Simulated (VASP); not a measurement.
Input of a VASP 6.6.1 run:

File INCAR:

```
PREC = Accurate
ENCUT = 520
EDIFF = 1E-7
ISMEAR = -1
SIGMA = 0.1
LREAL = F
LASPH = T
NELM = 100
ALGO = Fast
ISIF = 2
LWAVE = F
LCHARG = F
GGA = PS
NBANDS = 56
```

The input KPOINTS:

```
Automatic mesh
0
Gamma
  4 4 3
  0 0.5 0.5
```

POSCAR

```
CuNi2As2O8
1.0
    4.8932472800      0.0000000000      0.0000000000
    1.9569945800      5.1152129200      0.0000000000
    0.3988707800      1.9737340700      6.3737754800
Cu Ni As O
1 2 2 8
Direct
    0.5000000000      0.0000000000      0.5000000000
    0.2118400000      0.7381700000      0.1917100000
    0.7881600000      0.2618300000      0.8082900000
    0.8665000000      0.3392000000      0.2814600000
    0.1335000000      0.6608000000      0.7185400000
    0.1796000000      0.3337000000      0.3316000000
    0.8204000000      0.6663000000      0.6684000000
    0.7335000000      0.2257000000      0.4930000000
    0.2665000000      0.7743000000      0.5070000000
    0.8902000000      0.1502000000      0.1410000000
    0.1098000000      0.8498000000      0.8590000000
    0.6756000000      0.6372000000      0.1722000000
    0.3244000000      0.3628000000      0.8278000000
```

Potentials or basis: VASP PAW PBE potentials, release 64 (Cu, Ni, As, O).

The run is started by

```console
$ cat potpaw_PBE.64/Cu/POTCAR potpaw_PBE.64/Ni/POTCAR potpaw_PBE.64/As/POTCAR potpaw_PBE.64/O/POTCAR > POTCAR
$ mpirun -np 1 vasp_std > vasp.out
```

Question: Estimate the band gap on the k mesh.

Answer: None (metal or under the smearing width).

Question: Predict the pressure.

Answer: 26.4 GPa.

Forces on the atoms (eV/Å):
```
Cu   0.000  0.000  0.000
Ni   0.219  0.426 -0.025
Ni  -0.219 -0.426  0.025
As   0.596 -0.810  0.377
As  -0.596  0.810 -0.377
O    8.476  0.827  1.563
O   -8.476 -0.827 -1.563
O   -4.314 -1.045  8.177
O    4.314  1.045 -8.177
O   -1.652 -7.743 -5.861
O    1.652  7.743  5.861
O   -3.452  8.538 -4.397
O    3.452 -8.538  4.397
```

Caveat: so large a pressure means that the cell lies far from this level's equilibrium, or that cutoff or potentials fall short; the potentials were made for another functional, which shifts forces and pressure; an odd number of electrons without spin polarisation forces a metal; a magnetic or distorted state may lie lower; the run has no spin polarisation; semilocal functionals often make such compounds metallic where correlation or magnetic order opens a gap, which also shifts bond lengths. With open d or f shells a metallic result of PBEsol can be an artefact of self-interaction; +U or a hybrid may open a gap.

Run time: the PBEsol single point behind this (13 atoms in its input) took 4.4 min of wall time on one MPI rank of Intel Xeon Platinum 8375C (Ice Lake). The host was shared, so the time is rough.
